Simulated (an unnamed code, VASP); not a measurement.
# Cross-check of BaCeO3 (perovskite BaCeO3) between VASP and the unnamed code

One calculation is typed for both programs; each brings its own data sets. How far apart do they land? The cell is generated by rule, not measured, and may not be a known phase. The cell is taken from a series of runs on this material, whose earlier steps may have relaxed, scaled, displaced or heated it; both programs get it as it stands.

Method: plane waves, with VASP 6.6.1 beside it; PBE, in the unnamed code.

The structure was built from a prototype and need not be the compound's stable phase.

## 1. The structure

The structure is cubic, space group Pm-3m (No. 221). Conventional cell: a = 4.440 Å, b = 4.440 Å, c = 4.440 Å, α = 90.00°, β = 90.00°, γ = 90.00°. Ba has 12 O at 3.14 Å nearest. Nearest to Ce lie 6 O at 2.22 Å. O has 2 Ce at 2.22 Å and 4 Ba at 3.14 Å nearest. Farther neighbours and most contacts between anions are not listed.

Structure file:

```xyz
5
Lattice="4.4400 0.0000 0.0000 0.0000 4.4400 0.0000 0.0000 0.0000 4.4400" Properties=species:S:1:pos:R:3 pbc="T T T"
Ba    0.0000    0.0000    0.0000
Ce    2.2200    2.2200    2.2200
O     2.2200    2.2200    0.0000
O     0.0000    2.2200    2.2200
O     2.2200    0.0000    2.2200
```

## 2. VASP: single point, PBE

A single point takes one fixed geometry, so differences don't come from the geometry; what else differs is listed under the comparison.

Lines of VASP's logs that name or quote its potential files are left out.

Contents of INCAR:

```
ALGO = Normal ; EDIFF = 1E-6
ENCUT = 520 ; GGA = PE
ISIF = 2 ; ISMEAR = 0
LASPH = True ; LCHARG = False
LREAL = False ; LWAVE = False
NBANDS = 28 ; NELM = 80
PREC = Accurate ; SIGMA = 0.01
```

Contents of POSCAR:

```
BaCeO3
1.0
    4.4400000000      0.0000000000      0.0000000000
    0.0000000000      4.4400000000      0.0000000000
    0.0000000000      0.0000000000      4.4400000000
Ba Ce O
1 1 3
Direct
    0.0000000000      0.0000000000      0.0000000000
    0.5000000000      0.5000000000      0.5000000000
    0.5000000000      0.5000000000      0.0000000000
    0.0000000000      0.5000000000      0.5000000000
    0.5000000000      0.0000000000      0.5000000000
```

Contents of KPOINTS:

```
k-points
0
Gamma
  6 6 6
```

Potentials, in the order of the species: Ba_sv, Ce and O (PBE family, release 64).

Run with:

```console
> mpirun -np 1 vasp_std > vasp.out
```

Numbers of over 12 decimals in the logs are rounded to 6 here.

The program printed:

```text
[banner, memory and clock lines left out]
POSCAR found type information on POSCAR BaCeO
 POSCAR found :  3 types and       5 ions
 LDA part: xc-table for (Slater+PW92), standard interpolation
 POSCAR, INCAR and KPOINTS ok, starting setup
 FFT: planning ... GRIDC
 FFT: planning ... GRID_SOFT
 FFT: planning ... GRID
 WAVECAR not read
 entering main loop
N       E                     dE             d eps       ncg     rms          rms(c)
DAV:   1     0.442318677636E+03    0.44232E+03   -0.18446E+04  1120   0.163E+03
DAV:   2     0.423927014632E+02   -0.39993E+03   -0.36092E+03  1308   0.360E+02
DAV:   3    -0.418580805246E+02   -0.84251E+02   -0.80118E+02  1416   0.162E+02
DAV:   4    -0.455480461912E+02   -0.36900E+01   -0.36823E+01  1648   0.343E+01
DAV:   5    -0.457806902887E+02   -0.23264E+00   -0.23255E+00  1808   0.692E+00    0.397E+01
DAV:   6    -0.428385461032E+02    0.29421E+01   -0.76039E+01  1496   0.481E+01    0.317E+01
DAV:   7    -0.410275571597E+02    0.18110E+01   -0.11903E+02  1780   0.130E+02    0.245E+01
DAV:   8    -0.412109580652E+02   -0.18340E+00   -0.10375E+01  1788   0.192E+01    0.194E+01
DAV:   9    -0.393468107377E+02    0.18641E+01   -0.56442E+00  1644   0.145E+01    0.461E+00
DAV:  10    -0.385265925152E+02    0.82022E+00   -0.14054E+00  1664   0.103E+01    0.240E+00
DAV:  11    -0.384884519727E+02    0.38141E-01   -0.22667E-01  2048   0.209E+00    0.186E+00
DAV:  12    -0.384469160543E+02    0.41536E-01   -0.12922E-02  1612   0.119E+00    0.161E+00
DAV:  13    -0.383802150403E+02    0.66701E-01   -0.51789E-02  1772   0.240E+00    0.147E+00
DAV:  14    -0.383869492202E+02   -0.67342E-02   -0.40189E-01  1464   0.783E+00    0.269E+00
DAV:  15    -0.383572246337E+02    0.29725E-01   -0.57115E-02  1828   0.237E+00    0.130E+00
DAV:  16    -0.383409827464E+02    0.16242E-01   -0.24146E-02  1500   0.203E+00    0.271E-01
DAV:  17    -0.383403521307E+02    0.63062E-03   -0.91561E-03  1804   0.106E+00    0.148E-01
DAV:  18    -0.383400120547E+02    0.34008E-03   -0.16986E-03  1508   0.466E-01    0.121E-01
DAV:  19    -0.383400294050E+02   -0.17350E-04   -0.17040E-04  1816   0.538E-02    0.382E-02
DAV:  20    -0.383400303924E+02   -0.98742E-06   -0.17108E-05  1764   0.183E-02    0.130E-02
DAV:  21    -0.383400283886E+02    0.20038E-05   -0.18369E-06  1052   0.174E-02    0.743E-03
DAV:  22    -0.383400283853E+02    0.32733E-08   -0.11229E-06   908   0.104E-02
   1 F= -.38340028E+02 E0= -.38340028E+02  d E =-.230554E-58
```

Hardware: 1 MPI rank of an x86-64 processor (model not recorded), shared host.

Parts of OUTCAR (step 2):

```text
 ion  position               nearest neighbor table
   1  0.000  0.000  0.000-   3 3.14   4 3.14   5 3.14   4 3.14   5 3.14   3 3.14   4 3.14   4 3.14
                             3 3.14   5 3.14   5 3.14   3 3.14   2 3.85   2 3.85   2 3.85   2 3.85
   2  0.500  0.500  0.500-   3 2.22   4 2.22   5 2.22   3 2.22   5 2.22   4 2.22   1 3.85   1 3.85
                             1 3.85   1 3.85   1 3.85   1 3.85   1 3.85   1 3.85
   3  0.500  0.500  0.000-   2 2.22   2 2.22   1 3.14   1 3.14   1 3.14   1 3.14
   4  0.000  0.500  0.500-   2 2.22   2 2.22   1 3.14   1 3.14   1 3.14   1 3.14
   5  0.500  0.000  0.500-   2 2.22   2 2.22   1 3.14   1 3.14   1 3.14   1 3.14

----------------------------------------------------------------------------------------

  volume of cell :      87.5284

  direct lattice vectors                    reciprocal lattice vectors
     4.440000000  0.000000000  0.000000000     0.225225225  0.000000000  0.000000000
     0.000000000  4.440000000  0.000000000     0.000000000  0.225225225  0.000000000
     0.000000000  0.000000000  4.440000000     0.000000000  0.000000000  0.225225225

 Following reciprocal coordinates:
            Coordinates               Weight
  0.000000  0.000000  0.000000      1.000000
  0.166667  0.000000  0.000000      6.000000
  0.333333  0.000000  0.000000      6.000000
  0.500000  0.000000  0.000000      3.000000
  0.166667  0.166667  0.000000     12.000000
  0.333333  0.166667  0.000000     24.000000
  0.500000  0.166667  0.000000     12.000000
  0.333333  0.333333  0.000000     12.000000
  0.500000  0.333333  0.000000     12.000000
  0.500000  0.500000  0.000000      3.000000
  0.166667  0.166667  0.166667      8.000000
  0.333333  0.166667  0.166667     24.000000
  0.500000  0.166667  0.166667     12.000000
  0.333333  0.333333  0.166667     24.000000
  0.500000  0.333333  0.166667     24.000000
[...]
17       2.1124      2.00000
     18       2.1606      2.00000
     19       2.3743      2.00000
     20       2.6010      2.00000
     21       5.5240      0.00000
     22       5.7215      0.00000
     23       5.7536      0.00000
     24       5.9391      0.00000
     25       6.0070      0.00000
     26       6.4110      0.00000
     27       6.4274      0.00000
     28       8.8823      0.00000

 k-point    14 :       0.3333    0.3333    0.1667
  band No.  band energies     occupation
      1     -28.8739      2.00000
      2     -23.1508      2.00000
      3     -14.5893      2.00000
      4     -14.5603      2.00000
      5     -13.7630      2.00000
      6     -10.8288      2.00000
      7      -9.3855      2.00000
      8      -9.3678      2.00000
      9      -8.3603      2.00000
     10      -8.3346      2.00000
     11      -8.2083      2.00000
     12       0.3030      2.00000
     13       0.7460      2.00000
     14       0.9392      2.00000
     15       0.9905      2.00000
     16       1.3551      2.00000
     17       2.0094      2.00000
     18       2.1486      2.00000
     19       2.5196      2.00000
     20       2.5243      2.00000
     21       5.5336      0.00000
     22       5.6927      0.00000
     23       5.7432      0.00000
     24       5.8363      0.00000
     25       6.0647      0.00000
     26       6.0817      0.00000
     27       6.3599      0.00000
     28       8.6712      0.00000

 k-point    15 :       0.5000    0.3333    0.1667
  band No.  band energies     occupation
      1     -28.8669      2.00000
      2     -23.1464      2.00000
      3     -14.8529      2.00000
      4     -14.5787      2.00000
      5     -13.7561      2.00000
      6     -10.8200      2.00000
      7      -9.3709      2.00000
      8      -8.6922      2.00000
      9      -8.3659      2.00000
     10      -8.3468      2.00000
     11      -8.2527      2.00000
     12       0.1421      2.00000
     13       0.2018      2.00000
     14       0.8574      2.00000
     15       0.9731      2.00000
     16       1.2004      2.00000
     17       2.0463      2.00000
     18       2.1301      2.00000
     19       2.5084      2.00000
     20       2.6224      2.00000
     21       5.5377      0.00000
     22       5.6648      0.00000
     23       5.7142      0.00000
     24       5.7785      0.00000
     25       5.9844      0.00000
     26       6.0682      0.00000
     27       6.3399      0.00000
     28       8.8179      0.00000

 k-point    16 :       0.5000    0.5000    0.1667
  band No.  band energies     occupation
      1     -28.8599      2.00000
      2     -23.1417      2.00000
      3     -14.8573      2.00000
      4     -14.8573      2.00000
      5     -13.7434      2.00000
      6     -10.8095      2.00000
      7      -8.6968      2.00000
      8      -8.6968      2.00000
      9      -8.3705      2.00000
     10      -8.3705      2.00000
     11      -8.2818      2.00000
     12      -0.0525      2.00000
     13      -0.0216      2.00000
     14       0.7385      2.00000
     15       0.8640      2.00000
     16       0.8640      2.00000
     17       2.1562      2.00000
     18       2.1562      2.00000
     19       2.4947      2.00000
     20       2.7841      2.00000
     21       5.5452      0.00000
     22       5.6388      0.00000
     23       5.6904      0.00000
     24       5.6904      0.00000
     25       5.9840      0.00000
     26       5.9840      0.00000
     27       6.3134      0.00000
     28       8.5900      0.00000

------------------------ aborting loop because EDIFF is reached ----------------------------------------

  FORCE on cell =-STRESS in cart. coord.  units (eV):
  Direction    XX          YY          ZZ          XY          YZ          ZX
  --------------------------------------------------------------------------------------
  augment   -16.07931   -16.07931   -16.07931     0.00000     0.00000     0.00000
  -------------------------------------------------------------------------------------
  Total        1.4305184      1.4305184      1.4305184      0.0000000      0.0000000      0.0000000
  in kB       26.1851540     26.1851540     26.1851540      0.0000000      0.0000000      0.0000000
  external PRESSURE =      26.1851540 kB  Pullay stress =       0.0000000 kB

 VOLUME and BASIS-vectors are now :
 -----------------------------------------------------------------------------
  energy-cutoff  :      520.00
  volume of cell :       87.53
      direct lattice vectors                 reciprocal lattice vectors
     4.440000000  0.000000000  0.000000000     0.225225225  0.000000000  0.000000000
     0.000000000  4.440000000  0.000000000     0.000000000  0.225225225  0.000000000
     0.000000000  0.000000000  4.440000000     0.000000000  0.000000000  0.225225225

 POSITION                                       TOTAL-FORCE (eV/Angst)
 -----------------------------------------------------------------------------------
      0.00000      0.00000      0.00000         0.000000      0.000000      0.000000
      2.22000      2.22000      2.22000         0.000000      0.000000      0.000000
      2.22000      2.22000      0.00000         0.000000      0.000000      0.000000
      0.00000      2.22000      2.22000         0.000000      0.000000      0.000000
      2.22000      0.00000      2.22000         0.000000      0.000000      0.000000
 -----------------------------------------------------------------------------------
    total drift:                                0.000000      0.000000      0.000000

  FREE ENERGIE OF THE ION-ELECTRON SYSTEM (eV)
  ---------------------------------------------------
  free  energy   TOTEN  =       -38.3400283853 eV

  energy  without entropy=      -38.3400283853  energy(sigma->0) =      -38.34002839

[... 4 further parts left out ...]
```

This run has no spin polarisation, so a moment on Ce, if there is one, isn't seen. Without U or exact exchange, f electrons of an open shell come out too delocalised.

## 3. The unnamed code: single point, PBE

The unnamed code runs on its default PAW (the set named soft_2) files.

The same cell, functional and mesh now go to the unnamed code, which takes its cutoff from its data sets.

Contents of input.yaml:

```yaml
crystal:
  lattice:
    - [4.44, 0.0, 0.0]
    - [0.0, 4.44, 0.0]
    - [0.0, 0.0, 4.44]
  atoms:
    - { symbol: Ba, position: [0.0, 0.0, 0.0] }
    - { symbol: Ce, position: [0.5, 0.5, 0.5] }
    - { symbol: O, position: [0.5, 0.5, 0.0] }
    - { symbol: O, position: [0.0, 0.5, 0.5] }
    - { symbol: O, position: [0.5, 0.0, 0.5] }
kpoints:
  mp_grid: { grid: [6, 6, 6] }
  band_path: { path: [VBM, CBM], npoints: 1 }
hamiltonian:
  xc: pbe
scf:
  occupations: { method: fixed }
  convergence: { dr2_threshold: 1.0e-09 }
output:
  eigenvalues: true
checkpoint:
  write: bulk.run
  compress: false
  write_wavefunctions: false
```

Run with:

```console
> dft run input.yaml --threads 4 --pin off --max-ram 12288MiB --backend cpu --events-out ev --progress --plain --runs-dir out
```

The program printed:

```text
Engine: dft, aarch64-unknown-linux-gnu
Pseudopotentials: kind: paw
Pseudopotential: Ba, paw, valence charge 10, recommended cutoff 420 eV (normal), Ba.paw
Pseudopotential: Ce, paw, valence charge 12, recommended cutoff 420 eV (normal), Ce.paw
Pseudopotential: O, paw, valence charge 6, recommended cutoff 420 eV (normal), O.paw
Functional definition: PBE
  parameter kappa = 0.804
  parameter beta = 0.066725
  exchange = pbe_x(kappa = kappa, mu = beta*pi^2/3)
  correlation = pbe_c(beta = beta)
Crystal: 5 atoms, lattice volume = 87.528 Å³
Basis set: ecut = 420 eV, 1743 PW (Γ)
Bands: 25, of which v1, the nominal top of the filled ones, is band 20 counted from 1 (19 counted from 0)
Symmetry: 48 space group operations
Space group: Pm-3m (ITA 221), of the structure as read, at distance tolerance 4.4e-5 Å
k-points: 20 of 216
Non-local potential: Ba, projectors of the file, l = 0: 3, l = 1: 2, l = 2: 2, l = 3: 2
Non-local potential: Ce, projectors of the file, l = 0: 3, l = 1: 2, l = 2: 2, l = 3: 3
Non-local potential: O, projectors of the file, l = 0: 2, l = 1: 2, l = 2: 1
PAW form: soft (Blöchl's): semilocal exchange-correlation on the pseudo side does not see the compensation charge
PAW one-centre angular grid: Ba, 194 points (default); XC on 64 Gauss nodes
PAW one-centre angular grid: Ce, 590 points (default); XC on 64 Gauss nodes
PAW one-centre angular grid: O, 110 points (default); XC on 64 Gauss nodes
Initial density: superposition of atomic densities (neutral atoms: chi_scale 0, normalization atom), corrected by the library's trained network
Initial wavefunctions: pseudopotential atomic-orbital guess
Functional: x = pbe(κ = 0.804, μ = 0.219515), c = pbe(β = 0.066725)
SCF iter   1: F=—  HF=-14235.604500 eV  |F-HF|=—  |Δ(HF+E_count)|=         —  Δρ=3.45e-3  dr2=8.54e-3  ethr=1.77e-3  ⟨swp⟩=4.6  Hψ=2079  notcnv=0  defer=29
preconditioner: auto → Resta (q_TF=auto, 2.394 Å⁻¹)  ε∞=6.1  [insulator: Δε(μ)=2.401 eV  Ē_g=10.536 eV  n_scr=18 (ndim 8)  ℏωp=23.8 eV  f_vac=0.004  ε∞_Penn≈6.1]
SCF iter   2: F=—  HF=-14235.604707 eV  |F-HF|=—  |Δ(HF+E_count)|=   2.06e-4  Δρ=3.11e-3  dr2=9.14e-3  ethr=2.13e-5  ⟨swp⟩=3.4  Hψ=1234  notcnv=0  defer=47
SCF iter   3: F=—  HF=-14235.603688 eV  |F-HF|=—  |Δ(HF+E_count)|=   1.02e-3  Δρ=7.89e-4  dr2=1.94e-4  ethr=2.13e-5  ⟨swp⟩=3.0  Hψ=758  notcnv=0  defer=38
SCF iter   4: F=—  HF=-14235.604180 eV  |F-HF|=—  |Δ(HF+E_count)|=   4.91e-4  Δρ=2.62e-4  dr2=5.04e-5  ethr=4.85e-7  ⟨swp⟩=2.0  Hψ=932  notcnv=0  defer=51
SCF iter   5: F=—  HF=-14235.604220 eV  |F-HF|=—  |Δ(HF+E_count)|=   4.04e-5  Δρ=5.05e-5  dr2=1.80e-6  ethr=1.26e-7  ⟨swp⟩=2.1  Hψ=733  notcnv=0  defer=51
SCF iter   6: F=—  HF=-14235.604224 eV  |F-HF|=—  |Δ(HF+E_count)|=   3.49e-6  Δρ=2.07e-5  dr2=4.80e-7  ethr=4.49e-9  ⟨swp⟩=2.0  Hψ=868  notcnv=0  defer=18
SCF iter   7: F=—  HF=-14235.604224 eV  |F-HF|=—  |Δ(HF+E_count)|=   2.42e-7  Δρ=5.87e-6  dr2=3.68e-8  ethr=1.20e-9  ⟨swp⟩=2.2  Hψ=759  notcnv=0  defer=17
SCF iter   8: F=—  HF=-14235.604224 eV  |F-HF|=—  |Δ(HF+E_count)|=   9.62e-9  Δρ=2.94e-6  dr2=9.81e-9  ethr=9.21e-11  ⟨swp⟩=2.1  Hψ=806  notcnv=0  defer=18
SCF iter   9: F=-14235.604224 eV  HF=-14235.604224 eV  |F-HF|=5.28e-11  |Δ(HF+E_count)|=   1.38e-9  Δρ=2.37e-7  dr2=9.25e-11  ethr=2.50e-12  ⟨swp⟩=7.0  Hψ=2296  notcnv=0
SCF 1 converged in 9 iterations: F = -14235.604224 eV  dr2 = 9.25e-11
  greatest PAW one-centre occupation: 0.989 electrons in one spin orbital (limit 2), on the Ce atom at site 1 (counted from 0), in its partial waves of l = 0
NSCF: frozen V_eff on 20 k-points
NSCF: frozen V_eff on 20 k-points
[...]
SCF converged after 9 iterations
Free energy (F): -14235.604224 eV
Harris-Foulkes:  -14235.604224 eV  (|F-HF|=5.28e-11)
Internal energy: -14235.604224 eV  (E = F + TS)
E sigma→0 (E₀):  -14235.604224 eV
Fermi energy:    9.115413 eV
--- Per-component energies (eV) ---
  E_band       = -34.100710
  E_kinetic    = 1082.931326
  E_local      = -1764.935218  (includes V_loc(G=0)·N_el)
  E_nonlocal   = 137.694477
  E_hartree    = 644.206951
  E_xc         = -623.063067
  E_vxc        = -678.972327  (∫ρ·V_xc dr)
  E_paw        = -11169.532550  (= ΣΔE_a)
  E_vpaw       = -99.239846  (= ΣTr[D̂ρ^β])
  E_aug_tail   = 0.007202  (compensation charges beyond the density's cutoff)
  E_ewald      = -2542.913345
  E_smearing   = -0.000000  (= −TS)
  E_closure    = 0.000000  (closes the sum)
  Σ components = -14235.604224   (vs F -14235.604224, Δ=0.00e0)
--- Band table (eV; the first three rows and the last of 20) ---
  k-point 0: bands = [... 16 lower, 7.8020, 9.1154, 9.1154, 9.1154, 11.5095, 12.0091, 12.0091, 12.0091, ... 1 higher]
  k-point 1: bands = [... 16 lower, 7.7239, 8.5345, 9.0727, 9.0727, 11.4913, 11.8966, 11.8966, 11.9966, ... 1 higher]
  k-point 2: bands = [... 16 lower, 7.5436, 7.5557, 9.0034, 9.0034, 11.4590, 11.7766, 11.7766, 11.9831, ... 1 higher]
  k-point 19: bands = [... 16 lower, 7.2317, 8.7132, 8.7132, 8.7132, 11.4435, 11.5693, 11.5693, 11.5693, ... 1 higher]
```

The job ended after 2.3 s (4 threads of Arm Neoverse V1, shared host; peak memory 0.4 GiB).

Reading the cycles: dr2 is the Hartree energy of the density residual (eV), the measure of convergence; HF is the Harris–Foulkes estimate of the energy, which meets the free energy F at convergence.

## 4. Side by side

Known differences besides the potentials themselves: fixed occupations in the unnamed code, narrow Gaussian smearing in VASP; the cutoff is 420 eV in the unnamed code and 520 eV in VASP. Total energies have different zeros and are not compared.

Both answers:

```
              quantity  unnamed  VASP  difference
gap on the k mesh (eV)   2.328  2.285      +0.043
```

A gap on the mesh is an upper bound, since the band edges may lie between its points.

## 5. Summary of results

```json
{
  "difference in gap on the k mesh (single point, PBE)": "0.043 eV"
}
```

What this shows: The difference in gap on the k mesh is 0.043 eV (single point, PBE), within the 0.08 eV picked in this series as the mark of a large difference. Such differences can come from data sets, numerical settings and the points named under the comparisons, not from the functional's error against experiment.

[Lines on the potential files, build, host, timing and source positions are cut from VASP's logs without a mark.]

[Logs are printed without paths, hosts, clocks, repeated set-up lines and the standing remarks that a program may print on its own settings, such as how far it seeks lower states.]

[Hosts, paths, dates, database ids (printed as entryN), source tags and the programs' standing remarks are cut or masked in the printed files.]

[VASP runs that did not converge can be left out without a line of their own.]
